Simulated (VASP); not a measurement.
All values below come from PBEsol GGA, VASP's PBE PAW potentials (set 64) (plane waves; VASP 6.6.1). For the alloy's cell: Settings: 400 eV cut-off, 8×8×2 Γ-centred mesh, tetrahedra with Blöchl corrections, potentials Si Ge_d.

| end member | E (eV/atom) | V (Å³/atom) | gap (eV) |
|---|---|---|---|
| Ge (diamond) | -4.9367 | 22.71 | 0.00 |
| Si (diamond) | -5.7459 | 20.08 | 0.46 |

An ordered cell with a fraction 0.50 of the second end member relaxes to

```
CELL_PARAMETERS angstrom
      0.00000     2.77209     2.77209
      2.77209     0.00000     2.77209
     11.07484    11.07484     0.01354
ATOMIC_POSITIONS crystal
  Si 0.99243 0.99243 0.00567
  Si 0.24782 0.24782 0.06413
  Si 0.00218 0.00218 0.24837
  Si 0.25757 0.25757 0.30683
  Ge 0.00769 0.00769 0.49423
  Ge 0.25219 0.25219 0.56085
  Ge 0.99781 0.99781 0.75165
  Ge 0.24231 0.24231 0.81827
```

Problem. Estimate the mixing energy, the deviation from a linear volume and the gap.

Solution. Its energy is -5.3249 eV/atom, so the mixing energy is 16 meV/atom. The volume of 21.26 Å³/atom lies -0.6 % from the linear mean. The cell is gapped, 0.27 eV.
